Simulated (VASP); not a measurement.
## VASP 6.6.1, r²SCAN single-point calculation, SrZrO$_{3}$ (strained cubic perovskite)

INCAR

```
SIGMA = 0.01
NSW = 0
PREC = Accurate
LWAVE = .FALSE.
LASPH = .TRUE.
ISMEAR = 0
METAGGA = R2SCAN
NBANDS = 28
ISIF = 2
ENCUT = 520
LREAL = .FALSE.
NELM = 120
LCHARG = .FALSE.
ALGO = Normal
EDIFF = 1E-7
IBRION = -1
```

KPOINTS

```
KPOINTS created by Atomic Simulation Environment
0
Gamma
6 6 6
0 0 0
```

KPOINTS_OPT

```
special points
4
Reciprocal
0.0000000000 0.0000000000 0.0000000000 1
0.0000000000 0.5000000000 0.0000000000 1
0.5000000000 0.5000000000 0.0000000000 1
0.5000000000 0.5000000000 0.5000000000 1
```

POSCAR

```
Sr Zr O
 1.0000000000000000
     3.9817608911000000    0.0000000000000000    0.0000000000000000
     0.0000000000000000    3.9817608911000000    0.0000000000000000
     0.0000000000000000    0.0000000000000000    4.2333288221999998
 Sr  Zr  O
   1   1   3
Cartesian
  0.0000000000000000  0.0000000000000000  0.0000000000000000
  1.9908804455500000  1.9908804455500000  2.1166644110999999
  1.9908804455500000  1.9908804455500000  0.0000000000000000
  1.9908804455500000  0.0000000000000000  2.1166644110999999
  0.0000000000000000  1.9908804455500000  2.1166644110999999
```

VASP ran with the recommended PBE PAW datasets (40 valence electrons in the cell).

Command

```
mpirun -np 1 vasp_std
```

OSZICAR

```
N       E                     dE             d eps       ncg     rms          rms(c)
DAV:   1     0.269196990289E+03    0.26920E+03   -0.23054E+04  2240   0.147E+03
DAV:   2    -0.730751163167E+02   -0.34227E+03   -0.33288E+03  2740   0.372E+02
DAV:   3    -0.950481173068E+02   -0.21973E+02   -0.21882E+02  3764   0.831E+01
DAV:   4    -0.957143420986E+02   -0.66622E+00   -0.66486E+00  3212   0.115E+01
DAV:   5    -0.957223175253E+02   -0.79754E-02   -0.79737E-02  3260   0.124E+00    0.376E+01
DAV:   6    -0.729306778880E+02    0.22792E+02   -0.22049E+01  3196   0.334E+01    0.157E+01
DAV:   7    -0.732505521584E+02   -0.31987E+00   -0.19813E+00  2812   0.840E+00    0.812E+00
DAV:   8    -0.733537395493E+02   -0.10319E+00   -0.87110E-01  2464   0.613E+00    0.212E+00
DAV:   9    -0.732915097825E+02    0.62230E-01   -0.24675E-01  2612   0.291E+00    0.366E-01
DAV:  10    -0.732927176843E+02   -0.12079E-02   -0.11582E-02  3308   0.579E-01    0.220E-01
DAV:  11    -0.732934099223E+02   -0.69224E-03   -0.30432E-03  2776   0.345E-01    0.216E-01
DAV:  12    -0.732932396304E+02    0.17029E-03   -0.38664E-04  2504   0.124E-01    0.582E-02
DAV:  13    -0.732932066856E+02    0.32945E-04   -0.96854E-05  2876   0.585E-02    0.191E-02
DAV:  14    -0.732932033334E+02    0.33522E-05   -0.20438E-05  2928   0.263E-02    0.699E-03
DAV:  15    -0.732932033939E+02   -0.60520E-07   -0.11690E-06  3208   0.606E-03    0.332E-03
DAV:  16    -0.732932033264E+02    0.67575E-07   -0.47556E-08  1612   0.163E-03
   1 F= -.73293203E+02 E0= -.73293203E+02  d E =-.185256E-86
       N       E                     dE             ncg
DAV:   1     0.179024480397E+04   -0.42109E+04      224
DAV:   2     0.458949268145E+03   -0.13313E+04      272
DAV:   3     0.376421524321E+03   -0.82528E+02      352
DAV:   4     0.374537389282E+03   -0.18841E+01      304
DAV:   5     0.374493857958E+03   -0.43531E-01      332
DAV:   6     0.374493507474E+03   -0.35048E-03      304
DAV:   7     0.374493498443E+03   -0.90310E-05      328
DAV:   8     0.374493498381E+03   -0.62043E-07      264
```

From OUTCAR

```
k-points           NKPTS =     40   k-points in BZ     NKDIM =     40   number of bands    NBANDS=     28

   NELECT =      40.0000    total number of electrons

   dimension x,y,z NGX =    30 NGY =   30 NGZ =   32
   dimension x,y,z NGXF=    60 NGYF=   60 NGZF=   64

  energy-cutoff  :      520.00
  volume of cell :       67.12
      direct lattice vectors                 reciprocal lattice vectors
     3.981760891  0.000000000  0.000000000     0.251145166  0.000000000  0.000000000
     0.000000000  3.981760891  0.000000000     0.000000000  0.251145166  0.000000000
     0.000000000  0.000000000  4.233328822     0.000000000  0.000000000  0.236220724

 k-points in reciprocal lattice and weights: KPOINTS created by Atomic Simulation Env
   0.00000000  0.00000000  0.00000000       0.005
   0.16666667  0.00000000  0.00000000       0.019
   0.33333333  0.00000000  0.00000000       0.019
   0.50000000  0.00000000  0.00000000       0.009
   0.16666667  0.16666667  0.00000000       0.019
   0.33333333  0.16666667  0.00000000       0.037
   0.50000000  0.16666667  0.00000000       0.019
   0.33333333  0.33333333  0.00000000       0.019
   ...

 E-fermi :   4.1196

 k-point     1 :       0.0000    0.0000    0.0000
  band No.  band energies     occupation
      1     -44.0345      2.00000
      2     -30.4916      2.00000
      3     -21.6727      2.00000
      4     -21.6727      2.00000
      5     -21.5348      2.00000
      6     -13.8905      2.00000
      7     -13.6404      2.00000
      8     -13.2570      2.00000
      9     -11.8753      2.00000
     10     -11.8137      2.00000
     11     -11.8137      2.00000
     12       1.8213      2.00000
     13       2.2127      2.00000
     14       2.2127      2.00000
     15       2.6374      2.00000
     16       2.8597      2.00000
     17       2.8597      2.00000
     18       3.5389      2.00000
     19       3.7816      2.00000
     20       3.7816      2.00000
     21       7.8439      0.00000
     22       7.8439      0.00000
     23       8.1189      0.00000
     24       9.2624      0.00000
     25       9.6036      0.00000
     26       9.7725      0.00000
     27      12.4958      0.00000
     28      12.9933      0.00000

 k-point     2 :       0.1667    0.0000    0.0000
  band No.  band energies     occupation
      1     -44.0323      2.00000
      2     -30.4882      2.00000
      3     -21.8197      2.00000
      4     -21.6692      2.00000
      5     -21.5310      2.00000
      6     -13.8771      2.00000
      7     -13.3692      2.00000
      8     -13.2414      2.00000
      9     -11.8701      2.00000
     10     -11.8069      2.00000
     11     -11.6787      2.00000
     12       1.7376      2.00000
     13       1.8494      2.00000
     14       2.0677      2.00000
     15       2.3539      2.00000
     16       2.6117      2.00000
     17       2.6261      2.00000
     18       2.8389      2.00000
     19       3.4740      2.00000
     20       3.7327      2.00000
     21       7.9620      0.00000
     22       8.5690      0.00000
     23       8.8173      0.00000
     24       9.7011      0.00000
     25      10.1823      0.00000
     26      10.2110      0.00000
     27      12.6352      0.00000
     28      12.7509      0.00000

 k-point     3 :       0.3333    0.0000    0.0000
  band No.  band energies     occupation
      1     -44.0279      2.00000
      2     -30.4816      2.00000
      3     -22.0873      2.00000
      4     -21.6621      2.00000
      5     -21.5233      2.00000
      6     -14.0236      2.00000
      7     -13.3651      2.00000
      8     -12.4053      2.00000
      9     -11.8597      2.00000
     10     -11.7935      2.00000
     11     -11.4517      2.00000
     12       0.4971      2.00000
     13       1.5525      2.00000
     14       1.7406      2.00000
     15       1.8930      2.00000
     16       1.8967      2.00000
     17       2.2555      2.00000
     18       2.2562      2.00000
     19       3.4142      2.00000
     20       3.6802      2.00000
     21       8.2369      0.00000
     22      10.0661      0.00000
     23      10.2453      0.00000
     24      10.6762      0.00000
     25      11.0664      0.00000
     26      11.5857      0.00000
     27      12.1375      0.00000
     28      12.8271      0.00000

 k-point     4 :       0.5000    0.0000    0.0000
  band No.  band energies     occupation
      1     -44.0257      2.00000
      2     -30.4782      2.00000
      3     -22.2103      2.00000
      4     -21.6585      2.00000
      5     -21.5194      2.00000
      6     -14.1034      2.00000
      7     -13.3720      2.00000
      8     -11.9168      2.00000
      9     -11.8544      2.00000
     10     -11.7867      2.00000
     11     -11.3520      2.00000
     12      -0.3291      2.00000
     13       1.4404      2.00000
     14       1.5712      2.00000
     15       1.6634      2.00000
     16       1.7185      2.00000
     17       2.0834      2.00000
     18       2.1214      2.00000
     19       3.3972      2.00000
     20       3.6638      2.00000
     21       8.4028      0.00000
     22      11.0073      0.00000
     23      11.0837      0.00000
     24      11.2334      0.00000
     25      11.5287      0.00000
     26      11.8149      0.00000
     27      12.2767      0.00000
     28      12.9283      0.00000

 k-point     5 :       0.1667    0.1667    0.0000
  band No.  band energies     occupation
      1     -44.0301      2.00000
      2     -30.4848      2.00000
      3     -21.8176      2.00000
      4     -21.8161      2.00000
      5     -21.5272      2.00000
      6     -13.6670      2.00000
      7     -13.2828      2.00000
      8     -13.2047      2.00000
      9     -11.8637      2.00000
     10     -11.7928      2.00000
     11     -11.6019      2.00000
     12       1.3222      2.00000
     13       1.6484      2.00000
     14       1.9745      2.00000
     15       2.1177      2.00000
     16       2.1505      2.00000
     17       2.8285      2.00000
     18       2.8525      2.00000
     19       3.0150      2.00000
     20       3.3787      2.00000
     21       8.6333      0.00000
     22       8.7099      0.00000
     23       9.2016      0.00000
     24      10.1337      0.00000
     25      10.5815      0.00000
     26      10.6811      0.00000
     27      12.6742      0.00000
     28      12.9733      0.00000

 k-point     6 :       0.3333    0.1667    0.0000
  band No.  band energies     occupation
      1     -44.0257      2.00000
      2     -30.4780      2.00000
      3     -22.0856      2.00000
      4     -21.8111      2.00000
      5     -21.5197      2.00000
      6     -13.7529      2.00000
      7     -13.1982      2.00000
      8     -12.5069      2.00000
      9     -11.8509      2.00000
     10     -11.7198      2.00000
     11     -11.4735      2.00000
     12       0.4594      2.00000
     13       0.7577      2.00000
     14       1.4537      2.00000
     15       1.7064      2.00000
     16       1.9628      2.00000
     17       2.2803      2.00000
     18       2.8285      2.00000
     19       2.9947      2.00000
     20       3.2895      2.00000
     21       8.9141      0.00000
     22      10.1272      0.00000
     23      10.2628      0.00000
     24      11.0865      0.00000
     25      11.5453      0.00000
     26      11.6404      0.00000
     27      12.3168      0.00000
     28      13.2464      0.00000

 k-point     7 :       0.5000    0.1667    0.0000
  band No.  band energies     occupation
      1     -44.0235      2.00000
      2     -30.4745      2.00000
      3     -22.2091      2.00000
      4     -21.8083      2.00000
      5     -21.5160      2.00000
      6     -13.8261      2.00000
      7     -13.1787      2.00000
      8     -12.1562      2.00000
      9     -11.8445      2.00000
     10     -11.5784      2.00000
     11     -11.4220      2.00000
     12      -0.3378      2.00000
     13       0.4599      2.00000
     14       1.3357      2.00000
     15       1.5468      2.00000
     16       1.9707      2.00000
     17       2.0872      2.00000
     18       2.8256      2.00000
     19       2.9219      2.00000
     20       3.2664      2.00000
     21       9.0614      0.00000
     22      10.9728      0.00000
     23      11.0051      0.00000
     24      11.6402      0.00000
     25      12.0659      0.00000
     26      12.1192      0.00000
     27      12.1967      0.00000
     28      12.9867      0.00000

 ...

  Total        8.2912535      8.2912535      0.1211223      0.0000000      0.0000000      0.0000000
  in kB      197.9239816    197.9239816      2.8913619      0.0000000      0.0000000      0.0000000
  external PRESSURE =     132.9131083 kB  Pullay stress =       0.0000000 kB

 POSITION                                       TOTAL-FORCE (eV/Angst)
 -----------------------------------------------------------------------------------
      0.00000      0.00000      0.00000         0.000000      0.000000      0.000000
      1.99088      1.99088      2.11666         0.000000      0.000000      0.000000
      1.99088      1.99088      0.00000         0.000000      0.000000      0.000000
      1.99088      0.00000      2.11666         0.000000      0.000000      0.000000
      0.00000      1.99088      2.11666         0.000000      0.000000      0.000000
 -----------------------------------------------------------------------------------
    total drift:                                0.000000      0.000000     -0.000000

  FREE ENERGIE OF THE ION-ELECTRON SYSTEM (eV)
  ---------------------------------------------------
  free  energy   TOTEN  =       -73.2932033264 eV

  energy  without entropy=      -73.2932033264  energy(sigma->0) =      -73.29320333
```

* gap between bands v and c: 3.86 eV
* least direct gap: 4.06 eV
* pressure: 13.3 GPa

Band v is the last that the valence electrons fill when counted band by band, and c is the next.

The run took about 3 min on one core of a shared host (Intel Xeon Platinum 8488C) and held 0.25 GiB at most.
